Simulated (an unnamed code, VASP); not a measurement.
**TeWO: VASP beside the unnamed code**

One calculation is typed for both programs; each brings its own data sets. How far apart do they land? The cell is taken from a series of runs on this material, whose earlier steps may have relaxed, scaled, displaced or heated it; both programs get it as it stands.

Main program and level: unnamed code; plane waves, with VASP 6.6.1 beside it; PBE.

### 1. The structure

The cell holds 3 atoms: 1 W, 1 O and 1 Te. Cell: a = 3.187 Å, b = 3.187 Å, c = 29.300 Å, α = 90.0°, β = 90.0°, γ = 120.0°. Vacuum lies along c.

### 2. The unnamed code: single point, PBE

The unnamed code runs on its PAW soft_1 files.

With cell and atoms fixed, the geometry can't cause a difference; cores, projectors, grids and the points listed under the comparison can.

Contents of input.yaml:

```yaml
crystal:
  lattice:
    - [3.1874273731, 0.0, 0.0]
    - [-1.5937136866, 2.7603930778, 0.0]
    - [0.0, 0.0, 29.3]
  atoms:
    - { symbol: W, position: [0.3333333333, 0.6666666667, 0.5153992336] }
    - { symbol: O, position: [0.6666666667, 0.3333333333, 0.5520064464] }
    - { symbol: Te, position: [0.6666666667, 0.3333333333, 0.4479935536] }
  periodic: [true, true, false]
kpoints:
  mp_grid: { grid: [18, 18, 1] }
hamiltonian:
  xc: pbe
  pseudopotentials: { kind: paw, paw: { folder: soft_1 } }
scf:
  occupations: { method: fixed }
  n_extra_bands: 24
output:
  optics: { e_range: [0, 12], de: 0.05, sigma: 0.1 }
```

The run is started by

```console
$ dft run input.yaml --threads 8 --pin off --max-ram 17510MiB --backend cpu --events-out ev --progress --plain --runs-dir out
```

Numbers of over 12 decimals in the logs are rounded to 6 here.

Output:

```text
scf.n_extra_bands = 24 over 18 filled bands (N_el = 36.0): the run solves 42 bands
Engine: dft, aarch64-unknown-linux-gnu
Pseudopotentials: kind: paw
Pseudopotential: W, paw, valence charge 14, recommended cutoff 420 eV (normal), soft_1/W.paw
Pseudopotential: O, paw, valence charge 6, recommended cutoff 420 eV (normal), soft_1/O.paw
Pseudopotential: Te, paw, valence charge 16, recommended cutoff 420 eV (normal), soft_1/Te.paw
Functional definition: PBE
  parameter kappa = 0.804
  parameter beta = 0.066725
  exchange = pbe_x(kappa = kappa, mu = beta*pi^2/3)
  correlation = pbe_c(beta = beta)
Crystal: 3 atoms, lattice volume = 257.798 Å³
Basis set: ecut = 420 eV, 5113 PW (Γ)
Bands: 42, of which v1, the nominal top of the filled ones, is band 18 counted from 1 (17 counted from 0)
Symmetry: 6 space group operations
Space group: P3m1 (ITA 156), of the structure as read, at distance tolerance 6.4e-5 Å
k-points: 37 of 324 (time reversal used)
Non-local potential: W, projectors of the file, l = 0: 3, l = 1: 2, l = 2: 2, l = 3: 1
Non-local potential: O, projectors of the file, l = 0: 2, l = 1: 2, l = 2: 1
Non-local potential: Te, projectors of the file, l = 0: 2, l = 1: 2, l = 2: 2, l = 3: 1
PAW form: soft (Blöchl's): semilocal exchange-correlation on the pseudo side does not see the compensation charge
PAW one-centre angular grid: W, 590 points (default); XC on 64 Gauss nodes
PAW one-centre angular grid: O, 110 points (default); XC on 64 Gauss nodes
PAW one-centre angular grid: Te, 590 points (default); XC on 64 Gauss nodes
Initial density: superposition of atomic densities (neutral atoms: chi_scale 0, normalization atom)
Initial wavefunctions: pseudopotential atomic-orbital guess
Functional: x = pbe(κ = 0.804, μ = 0.219515), c = pbe(β = 0.066725)
SCF iter   1: F=—  HF=-17934.596591 eV  |F-HF|=—  |Δ(HF+E_count)|=         —  Δρ=4.79e-2  dr2=1.10e1  ethr=3.10e-3  ⟨swp⟩=7.7  Hψ=7048  notcnv=0  defer=812
preconditioner: auto → Resta (q_TF=auto, 1.965 Å⁻¹)  ε∞=1.3  [insulator: Δε(μ)=1.794 eV  Ē_g=15.795 eV  n_scr=18 (ndim 8)  ℏωp=9.3 eV  f_vac=0.764  ε∞_Penn≈1.3  vacuum switching on, ρ_ref=1.8e-2 e/Å³]
SCF iter   2: F=—  HF=-17943.220524 eV  |F-HF|=—  |Δ(HF+E_count)|=    8.62e0  Δρ=1.15e-1  dr2=2.59e2  ethr=3.10e-3  ⟨swp⟩=6.1  Hψ=3831  notcnv=0  defer=809  recentre
SCF iter   3: F=—  HF=-17933.845299 eV  |F-HF|=—  |Δ(HF+E_count)|=    9.38e0  Δρ=3.13e-2  dr2=8.77e0  ethr=3.10e-3  ⟨swp⟩=5.9  Hψ=3665  notcnv=0  defer=809
SCF iter   4: F=—  HF=-17932.960604 eV  |F-HF|=—  |Δ(HF+E_count)|=   8.85e-1  Δρ=1.37e-2  dr2=1.43e0  ethr=3.10e-3  ⟨swp⟩=3.4  Hψ=2418  notcnv=0  defer=804
SCF iter   5: F=—  HF=-17932.787612 eV  |F-HF|=—  |Δ(HF+E_count)|=   1.73e-1  Δρ=6.79e-3  dr2=1.68e-1  ethr=3.10e-3  ⟨swp⟩=2.2  Hψ=2020  notcnv=0  defer=809
SCF iter   6: F=—  HF=-17932.754106 eV  |F-HF|=—  |Δ(HF+E_count)|=   3.35e-2  Δρ=2.28e-3  dr2=3.54e-2  ethr=4.66e-4  ⟨swp⟩=3.4  Hψ=1673  notcnv=0  defer=811
SCF iter   7: F=—  HF=-17932.752500 eV  |F-HF|=—  |Δ(HF+E_count)|=   1.61e-3  Δρ=8.19e-4  dr2=9.42e-3  ethr=9.84e-5  ⟨swp⟩=3.4  Hψ=1662  notcnv=0  defer=814
SCF iter   8: F=—  HF=-17932.750603 eV  |F-HF|=—  |Δ(HF+E_count)|=   1.90e-3  Δρ=3.16e-4  dr2=3.89e-4  ethr=2.62e-5  ⟨swp⟩=3.1  Hψ=1699  notcnv=0  defer=814
SCF iter   9: F=—  HF=-17932.750653 eV  |F-HF|=—  |Δ(HF+E_count)|=   5.00e-5  Δρ=1.19e-4  dr2=2.26e-4  ethr=1.08e-6  ⟨swp⟩=3.5  Hψ=2094  notcnv=0  defer=814
SCF iter  10: F=—  HF=-17932.750646 eV  |F-HF|=—  |Δ(HF+E_count)|=   7.01e-6  Δρ=6.79e-5  dr2=2.85e-5  ethr=6.27e-7  ⟨swp⟩=3.3  Hψ=1306  notcnv=0  defer=814
SCF iter  11: F=—  HF=-17932.750641 eV  |F-HF|=—  |Δ(HF+E_count)|=   4.73e-6  Δρ=1.20e-5  dr2=1.20e-6  ethr=7.90e-8  ⟨swp⟩=3.2  Hψ=1521  notcnv=0  defer=814
SCF iter  12: F=—  HF=-17932.750539 eV  |F-HF|=—  |Δ(HF+E_count)|=   1.02e-4  Δρ=6.72e-6  dr2=4.88e-7  ethr=3.34e-9  ⟨swp⟩=3.0  Hψ=2231  notcnv=0  defer=812
SCF iter  13: F=—  HF=-17932.750539 eV  |F-HF|=—  |Δ(HF+E_count)|=   2.40e-8  Δρ=3.02e-6  dr2=6.14e-8  ethr=1.36e-9  ⟨swp⟩=1.7  Hψ=1088  notcnv=0  defer=812
SCF iter  14: F=—  HF=-17932.750539 eV  |F-HF|=—  |Δ(HF+E_count)|=   1.08e-9  Δρ=5.90e-7  dr2=1.90e-9  ethr=1.71e-10  ⟨swp⟩=3.5  Hψ=1705  notcnv=0  defer=811
SCF iter  15: F=—  HF=-17932.750539 eV  |F-HF|=—  |Δ(HF+E_count)|=  3.09e-10  Δρ=2.70e-7  dr2=1.47e-10  ethr=5.28e-12  ⟨swp⟩=3.6  Hψ=1747  notcnv=0  defer=811
SCF iter  16: F=—  HF=-17932.750539 eV  |F-HF|=—  |Δ(HF+E_count)|=  1.46e-11  Δρ=7.42e-8  dr2=6.26e-11  ethr=1.00e-12  ⟨swp⟩=3.1  Hψ=1392  notcnv=0  defer=811
SCF iter  17: F=-17932.750539 eV  HF=-17932.750539 eV  |F-HF|=3.64e-12  |Δ(HF+E_count)|=  1.46e-11  Δρ=1.85e-8  dr2=8.13e-13  ethr=1.00e-12  ⟨swp⟩=31.9  Hψ=23495  notcnv=0
SCF 1 converged in 17 iterations: F = -17932.750539 eV  dr2 = 8.13e-13
  greatest PAW one-centre occupation: 0.999 electrons in one spin orbital (limit 2), on the W atom at site 0 (counted from 0), in its partial waves of l = 0
Optics k sum: 0 of 37 k-points
Optics k sum: 2 of 37 k-points
[...]
Optics k sum: 37 of 37 k-points
NSCF: frozen V_eff on 1 k-points
NSCF: frozen V_eff on 1 k-points
[...]
SCF converged after 17 iterations
Free energy (F): -17932.750539 eV
Harris-Foulkes:  -17932.750539 eV  (|F-HF|=3.64e-12)
Internal energy: -17932.750539 eV  (E = F + TS)
E sigma→0 (E₀):  -17932.750539 eV
Fermi energy:    -4.596922 eV
--- Per-component energies (eV) ---
  E_band       = -1048.889445
  E_kinetic    = 760.866708
  E_local      = -80082.682745  (includes V_loc(G=0)·N_el)
  E_nonlocal   = 93.847799
  E_hartree    = 39602.031755
  E_xc         = -460.874691
  E_vxc        = -423.578395  (∫ρ·V_xc dr)
  E_paw        = -13411.549837  (= ΣΔE_a)
  E_vpaw       = -601.407343  (= ΣTr[D̂ρ^β])
  E_aug_tail   = 0.000963  (compensation charges beyond the density's cutoff)
  E_ewald      = 35565.609510
  E_smearing   = -0.000000  (= −TS)
  E_closure    = -0.000000  (closes the sum)
  Σ components = -17932.750539   (vs F -17932.750539, Δ=0.00e0)
--- Band table (eV; the first three rows and the last of 37) ---
  k-point 0: bands = [... 14 lower, -8.9985, -5.7485, -5.7485, -4.5969, -2.4553 (-2.4553°), -2.4553 (-2.4553°), -2.2991 (-2.2993°), -1.2135 (-1.2738°?), ... 20 higher]
  k-point 1: bands = [... 14 lower, -8.9333, -5.8878, -5.7887, -4.6210, -2.5850 (-2.5850°), -2.4170 (-2.4169°), -2.1648 (-2.1650°), -1.1307 (-1.1972°?), ... 20 higher]
  k-point 2: bands = [... 14 lower, -8.7749, -6.2903, -5.8886, -4.7447, -2.6774 (-2.6774°), -2.3411 (-2.3411°), -2.0774 (-2.0776°), -1.6712 (-1.6715°), ... 20 higher]
  k-point 36: bands = [... 14 lower, -9.4810, -9.2681, -7.4674, -5.8658, -3.8360, -3.0158, -1.4271, -0.9879, ... 20 higher]
  ° read free of the cell's end (the report's vacuum.weakly_bound_levels)
  °? not known for the slab's own: over its row's bound_up_to_ev there, or no deeper under its free states than its continued_xc_part_ev in size
```

It took 23 s on 8 threads of Arm Neoverse V1, shared host; peak memory 1.3 GiB.

In the SCF lines HF is the Harris–Foulkes energy and dr2 the Hartree energy of the density residual, in eV; the loop may stop once dr2 is under the threshold and the program's other checks hold. Hψ counts applications of the Hamiltonian.

### 3. VASP: single point, PBE

The same cell, functional and mesh now go to VASP, with its own data sets.

Lines of VASP's logs that name or quote its potential files are left out.

Contents of INCAR:

```
SYSTEM = TeWO
PREC = Accurate
ENCUT = 520
EDIFF = 1E-06
NELM = 120
ISMEAR = 0
SIGMA = 0.01
LREAL = .FALSE.
ALGO = Normal
GGA = PE
NBANDS = 15
LASPH = .TRUE.
LORBIT = 11
LWAVE = .FALSE.
LCHARG = .FALSE.
ISIF = 2
LDIPOL = .TRUE.
IDIPOL = 3
DIPOL = 0.5 0.5 0.505
LVHAR = .TRUE.
GGA_COMPAT = .FALSE.
EFERMI = MIDGAP
NELMDL = -8
KPAR = 2
```

Contents of POSCAR:

```
TeWO
1.0
    3.1874273731      0.0000000000      0.0000000000
   -1.5937136866      2.7603930778      0.0000000000
    0.0000000000      0.0000000000     29.3000000000
W O Te
1 1 1
Direct
    0.3333333333      0.6666666667      0.5153992336
    0.6666666666      0.3333333334      0.5520064464
    0.6666666666      0.3333333334      0.4479935536
```

Contents of KPOINTS:

```
Automatic mesh
0
Gamma
18 18 1
0 0 0
```

PAW data sets: W, O and Te (PBE family, release 64).

The run is started by

```console
$ mpirun -np 2 vasp_std
```

Output:

```text
[banner, memory and clock lines left out]
running    2 mpi-ranks, on    1 nodes
 distrk:  each k-point on    1 cores,    2 groups
 distr:  one band on    1 cores,    1 groups

 POSCAR found type information on POSCAR W O Te
 POSCAR found :  3 types and       3 ions
 LDA part: xc-table for (Slater+PW92), standard interpolation
 POSCAR, INCAR and KPOINTS ok, starting setup
 FFT: planning ... GRIDC
 FFT: planning ... GRID_SOFT
 FFT: planning ... GRID
 WAVECAR not read
 entering main loop
       N       E                     dE             d eps       ncg     rms          rms(c)
DAV:   1     0.145192728925E+03    0.14519E+03   -0.58269E+03  1118   0.848E+02
DAV:   2    -0.474410603964E+01   -0.14994E+03   -0.13853E+03  1921   0.171E+02
DAV:   3    -0.254446513419E+02   -0.20701E+02   -0.20452E+02  1558   0.833E+01
DAV:   4    -0.259361454904E+02   -0.49149E+00   -0.48809E+00  1470   0.150E+01
DAV:   5    -0.259463610420E+02   -0.10216E-01   -0.10209E-01  1633   0.196E+00
DAV:   6    -0.259465254914E+02   -0.16445E-03   -0.16441E-03  1527   0.186E-01
DAV:   7    -0.259465286986E+02   -0.32072E-05   -0.32070E-05  1697   0.227E-02
DAV:   8    -0.259465287576E+02   -0.59044E-07   -0.59042E-07  1263   0.229E-03    0.256E+01
DAV:   9    -0.233686369690E+02    0.25779E+01   -0.12075E+01  1501   0.302E+01    0.105E+01
DAV:  10    -0.231255974934E+02    0.24304E+00   -0.32479E+00  1696   0.170E+01    0.759E+00
DAV:  11    -0.229182856417E+02    0.20731E+00   -0.60906E-01  1680   0.792E+00    0.117E+00
DAV:  12    -0.229241169509E+02   -0.58313E-02   -0.11626E-01  1509   0.231E+00    0.712E-01
DAV:  13    -0.229232857684E+02    0.83118E-03   -0.31875E-03  1545   0.479E-01    0.410E-01
DAV:  14    -0.229230976112E+02    0.18816E-03   -0.18766E-03  1551   0.289E-01    0.223E-01
[...]
DAV:  21    -0.229228661507E+02   -0.32240E-04   -0.34479E-06  1509   0.108E-02    0.568E-03
DAV:  22    -0.229228869668E+02   -0.20816E-04   -0.18014E-06  1315   0.665E-03    0.401E-03
DAV:  23    -0.229228974701E+02   -0.10503E-04   -0.28710E-07  1227   0.267E-03    0.283E-03
DAV:  24    -0.229229112814E+02   -0.13811E-04   -0.78868E-07  1144   0.311E-03    0.172E-03
DAV:  25    -0.229229146109E+02   -0.33296E-05   -0.14497E-07  1178   0.161E-03    0.130E-03
DAV:  26    -0.229229185683E+02   -0.39574E-05   -0.17043E-07   996   0.174E-03    0.885E-04
DAV:  27    -0.229229196076E+02   -0.10393E-05   -0.31190E-08  1052   0.852E-04    0.862E-04
DAV:  28    -0.229229203224E+02   -0.71481E-06   -0.15520E-08  1129   0.394E-04
   1 F= -.22922920E+02 E0= -.22922920E+02  d E =0.000000E+00
```

OUTCAR, selected parts (step 3):

```text
ion  position               nearest neighbor table
   1  0.333  0.667  0.515-   2 2.13   2 2.13   2 2.13   3 2.70   3 2.70   3 2.70
   2  0.667  0.333  0.552-   1 2.13   1 2.13   1 2.13
   3  0.667  0.333  0.448-   1 2.70   1 2.70   1 2.70

  LATTYP: Found a hexagonal cell.
 ALAT       =     3.1874273731
 C/A-ratio  =     9.1923663100

 Subroutine GETGRP returns: Found  6 space group operations
 (whereof  6 operations were pure point group operations)

The static configuration has the point symmetry C_3v.

 Found     37 irreducible k-points:

   k-points           NKPTS =     37   k-points in BZ     NKDIM =     37   number of bands    NBANDS=     15

   dimension x,y,z NGX =    24 NGY =   24 NGZ =  224
   dimension x,y,z NGXF=    48 NGYF=   48 NGZF=  448

   ENCUT  =  520.0 eV  38.22 Ry    6.18 a.u.   5.93  5.93 54.48*2*pi/ulx,y,z

   NELECT =      18.0000    total number of electrons

 k-points in reciprocal lattice and weights: Automatic mesh
   0.00000000  0.00000000  0.00000000       0.003
   0.05555556  0.00000000  0.00000000       0.019
   0.11111111  0.00000000  0.00000000       0.019
   0.16666667 -0.00000000  0.00000000       0.019
   0.22222222 -0.00000000  0.00000000       0.019
   0.27777778  0.00000000  0.00000000       0.019
   0.33333333 -0.00000000  0.00000000       0.019
   0.38888889 -0.00000000  0.00000000       0.019
   0.44444444 -0.00000000  0.00000000       0.019
[...]
0.33333333  0.27777778  0.00000000       0.037
   0.33333333  0.33333333  0.00000000       0.006

 dipolmoment           0.000000      0.000000      0.126042 electrons x Angstroem

 average (electrostatic) potential at core
       1 -49.0252       2 -78.5029       3 -97.5073

 E-fermi :  -1.8322

 k-point     1 :       0.0000    0.0000    0.0000
  band No.  band energies     occupation
    ...
      5      -7.5422      2.00000
      6      -6.5694      2.00000
      7      -3.3561      2.00000
      8      -3.3561      2.00000
      9      -2.1585      2.00000
     10      -0.0531      0.00000
     11      -0.0531      0.00000
     12       0.1168      0.00000
     13       1.1919      0.00000
     14       1.5933      0.00000
    ...

 k-point     2 :       0.0556    0.0000    0.0000
  band No.  band energies     occupation
    ...
      5      -7.5208      2.00000
      6      -6.5041      2.00000
      7      -3.4924      2.00000
      8      -3.3965      2.00000
      9      -2.1851      2.00000
     10      -0.1734      0.00000
     11      -0.0152      0.00000
     12       0.2429      0.00000
     13       1.2674      0.00000
     14       1.3839      0.00000
    ...

 k-point     3 :       0.1111    0.0000    0.0000
  band No.  band energies     occupation
    ...
      5      -7.4629      2.00000
      6      -6.3453      2.00000
      7      -3.8890      2.00000
      8      -3.4969      2.00000
      9      -2.3130      2.00000
     10      -0.2642      0.00000
     11       0.0597      0.00000
     12       0.3320      0.00000
     13       0.7325      0.00000
     14       1.4734      0.00000
    ...

  Total       -0.1491679     -0.1491679     -0.2136902      0.0000000      0.0000000     -0.0000000
  in kB       -0.9270581     -0.9270581     -1.3280561      0.0000000      0.0000000     -0.0000000
  external PRESSURE =      -1.0607241 kB  Pullay stress =       0.0000000 kB

  energy-cutoff  :      520.00
  volume of cell :      257.80
      direct lattice vectors                 reciprocal lattice vectors
     3.187427373  0.000000000  0.000000000     0.313732639  0.181133623  0.000000000
    -1.593713687  2.760393078  0.000000000     0.000000000  0.362267247  0.000000000
     0.000000000  0.000000000 29.300000000     0.000000000  0.000000000  0.034129693

 POSITION                                       TOTAL-FORCE (eV/Angst)
 -----------------------------------------------------------------------------------
     -0.00000      1.84026     15.10120         0.000000      0.000000     -0.075179
      1.59371      0.92013     16.17379        -0.000000      0.000000     -0.011914
      1.59371      0.92013     13.12621         0.000000     -0.000000      0.087093
 -----------------------------------------------------------------------------------
    total drift:                                0.000001     -0.000000     -0.000135

  FREE ENERGIE OF THE ION-ELECTRON SYSTEM (eV)
  ---------------------------------------------------
  free  energy   TOTEN  =       -22.9229203224 eV

  energy  without entropy=      -22.9229203224  energy(sigma->0) =      -22.92292032

 vacuum level on the upper side and lower side of the slab         3.750         1.157

 total charge
# of ion       s       p       d       tot
------------------------------------------
    1        0.500   0.608   4.067   5.175
    2        1.570   3.373   0.000   4.943
    3        1.392   2.026   0.093   3.511
--------------------------------------------------
tot          3.462   6.007   4.160  13.629

[... 3 further parts left out ...]
```

This run has no spin polarisation, so a moment on W, if there is one, isn't seen. The data set W keeps the semicore shell frozen, which is cheaper and a little less accurate.

### 4. Comparison

Known differences besides the potentials themselves: fixed occupations in the unnamed code, narrow Gaussian smearing in VASP; the unnamed code cuts the interaction across the vacuum, VASP repeats the sheet with a dipole correction (LDIPOL); the data sets hold 36 valence electrons in the unnamed code (on its PAW soft_1 files) and 18 in VASP; the cutoff is 420 eV in the unnamed code and 520 eV in VASP. Total energies have different zeros and are not compared.

The two programs side by side:

| quantity | unnamed code | VASP | difference |
| --- | --- | --- | --- |
| gap on the k mesh (eV) | 0.704 | 0.653 | +0.051 |

A gap on the mesh is an upper bound, since the band edges may lie between its points; neither run holds spin-orbit coupling, which can move the band edges of a compound of W. Where the cell holds vacuum, a pressure given here is an average over it and none of the material.

### 5. Outcome

```
difference in gap on the k mesh (single point, PBE) : 0.051 eV
```

What this shows: The difference in gap on the k mesh is 0.051 eV (single point, PBE), within the 0.08 eV picked in this series as the mark of a large difference. The data sets hold unlike numbers of valence electrons (36 in the unnamed code and 18 in VASP), so part of the differences may come from the potentials. Such differences can come from data sets, numerical settings and the points named under the comparisons, not from the functional's error against experiment.

[Lines on the potential files, build, host, timing and source positions are cut from VASP's logs without a mark.]

[Logs are printed without paths, hosts, clocks, repeated set-up lines and the standing remarks that a program may print on its own settings, such as how far it seeks lower states.]

[Hosts, paths, dates, database ids (printed as entryN), source tags and the programs' standing remarks are cut or masked in the printed files.]

[VASP runs that did not converge can be left out without a line of their own.]
